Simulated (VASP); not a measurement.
Data:

```
Ge
1.0
   11.56740     0.00000     0.00000
    0.00000    11.56740     0.00000
    0.00000     0.00000    11.56740
Ge
65
Direct
  0.50000   0.00000   0.00000
  0.62500   0.12500   0.12500
  0.75000   0.25000   0.00000
  0.87500   0.37500   0.12500
  0.75000   0.00000   0.25000
  0.87500   0.12500   0.37500
  0.00000   0.00000   0.00000
  0.12500   0.12500   0.12500
  0.25000   0.25000   0.00000
  0.37401   0.37355   0.12512
  0.50000   0.50000   0.00000
  0.62500   0.62500   0.12500
  0.75000   0.75000   0.00000
  0.87500   0.87500   0.12500
  0.25000   0.00000   0.25000
  0.37125   0.12086   0.37193
  0.49785   0.24619   0.25377
  0.62541   0.37913   0.37851
  0.75000   0.50000   0.25000
  0.87500   0.62500   0.37500
  0.50000   0.00000   0.50000
  0.62500   0.12500   0.62500
  0.75000   0.25000   0.50000
  0.87500   0.37500   0.62500
  0.75000   0.00000   0.75000
  0.87500   0.12500   0.87500
  0.00000   0.50000   0.00000
  0.12500   0.62500   0.12500
  0.25000   0.75000   0.00000
  0.37500   0.87500   0.12500
  0.00000   0.25000   0.25000
  0.12604   0.37293   0.37655
  0.24725   0.50198   0.25104
  0.37594   0.62669   0.37536
  0.50000   0.75000   0.25000
  0.62500   0.87500   0.37500
  0.00000   0.00000   0.50000
  0.12500   0.12500   0.62500
  0.25351   0.24929   0.50046
  0.37607   0.37914   0.62646
  0.49953   0.49756   0.50341
  0.62500   0.62500   0.62500
  0.75000   0.75000   0.50000
  0.87500   0.87500   0.62500
  0.25000   0.00000   0.75000
  0.37500   0.12500   0.87500
  0.50000   0.25000   0.75000
  0.62500   0.37500   0.87500
  0.75000   0.50000   0.75000
  0.87500   0.62500   0.87500
  0.00000   0.75000   0.25000
  0.12500   0.87500   0.37500
  0.00000   0.50000   0.50000
  0.12500   0.62500   0.62500
  0.25000   0.75000   0.50000
  0.37500   0.87500   0.62500
  0.00000   0.25000   0.75000
  0.12500   0.37500   0.87500
  0.25000   0.50000   0.75000
  0.37500   0.62500   0.87500
  0.50000   0.75000   0.75000
  0.62500   0.87500   0.87500
  0.00000   0.75000   0.75000
  0.12500   0.87500   0.87500
  0.37608   0.37745   0.37539
```
Cell charge +1.

Level of theory: PBE GGA, VASP's PBE PAW potentials (set 64) (plane waves; VASP). Run with PREC = Normal, LREAL = Auto, ISYM = 0, NELECT = 259.0, EDIFF = 1E-5, 400 eV cut-off, 1×1×1 Γ-centred mesh, Gaussian smearing of 0.050 eV, potentials Ge. Starting moments (MAGMOM): 65*0.0154. The cell's moment is fixed (NUPDOWN = 1).

The cell is charged, with a uniform compensating background. The supercell is sampled at Γ alone, which is coarse: total energies, pressure and levels can be off, energies of defects by several tenths of an eV.

**Question.** The ions are relaxed. Which structure does the run end with?

**Answer.** 
```
Ge
1.0
   11.56740     0.00000     0.00000
    0.00000    11.56740     0.00000
    0.00000     0.00000    11.56740
Ge
65
Cartesian
  5.76469  11.54438  11.55847
  7.30906   1.38443   1.36952
  8.68594   2.88481  11.56270
 10.13210   4.34422   1.43179
  8.68628  11.54394   2.91086
 10.13203   1.45530   4.33145
 11.55080  11.55123   0.00816
  1.44243   1.44099   1.42704
  2.85410   2.85622  11.56215
  4.34376   4.34451   1.36776
  5.79493   5.79221  11.55997
  7.24572   7.24321   1.43169
  8.66194   8.66262   0.01270
 10.12617  10.12748   1.42386
  2.85862  11.53574   2.87987
  4.34391   1.39087   4.33113
  5.83283   2.81111   2.84452
  7.31118   4.34621   4.33402
  8.68505   5.79291   2.88228
 10.13152   7.24402   4.33227
  5.79570  11.53617   5.81500
  7.24721   1.44283   7.23169
  8.68137   2.85762   5.82041
 10.13122   4.34559   7.22550
  8.66408  11.55262   8.68975
 10.13053   1.44152  10.11107
 11.53984   5.76659  11.55970
  1.38078   7.31199   1.36595
  2.88645   8.68339  11.55926
  4.34573  10.13062   1.42801
 11.54178   2.86096   2.88118
  1.40007   4.34408   4.33443
  2.81019   5.83999   2.84037
  4.34588   7.31789   4.33176
  5.79705   8.68860   2.87940
  7.25093  10.13044   4.33156
 11.53828  11.54200   5.78941
  1.38758   1.38687   7.29140
  2.82465   2.81814   5.85953
  4.34827   4.34883   7.28438
  5.83748   5.84309   5.86855
  7.31386   7.31487   7.29657
  8.68735   8.68417   5.79093
 10.13299  10.13376   7.23366
  2.88726  11.53956   8.70668
  4.34572   1.45551  10.11271
  5.79752   2.86162   8.70603
  7.25086   4.34504  10.11551
  8.68603   5.76646   8.70377
 10.12767   7.25384  10.11709
 11.53876   8.68398   2.91003
  1.44961  10.13093   4.33116
 11.53981   5.79414   5.81738
  1.44374   7.24788   7.23368
  2.85381   8.68540   5.82065
  4.34543  10.13133   7.22626
 11.53823   2.88624   8.70520
  1.45070   4.34464  10.11382
  2.85867   5.79509   8.70800
  4.34687   7.24548  10.11512
  5.76468   8.68582   8.70493
  7.25218  10.12836  10.11827
 11.55289   8.66736   8.69079
  1.44416  10.13166  10.11300
  4.35333   4.36204   4.32771
```
Cell charge +1. The cell ends with 1.00 μB, on the first 30 sites 0.01 0.00 0.01 0.01 0.01 0.01 0.01 0.00 0.01 0.02 0.01 0.00 0.01 0.01 0.01 0.01 0.01 0.02 0.01 0.01 0.01 0.00 0.01 0.01 0.01 0.01 0.01 0.00 0.01 0.01 μB.

**Question.** How much energy does the relaxation gain?

**Answer.** The energy (σ→0) changes by -9.4 meV/atom, in 15 ionic steps.

The cell is a supercell with a defect, built from Ge (diamond): Ge_i, charge +1.
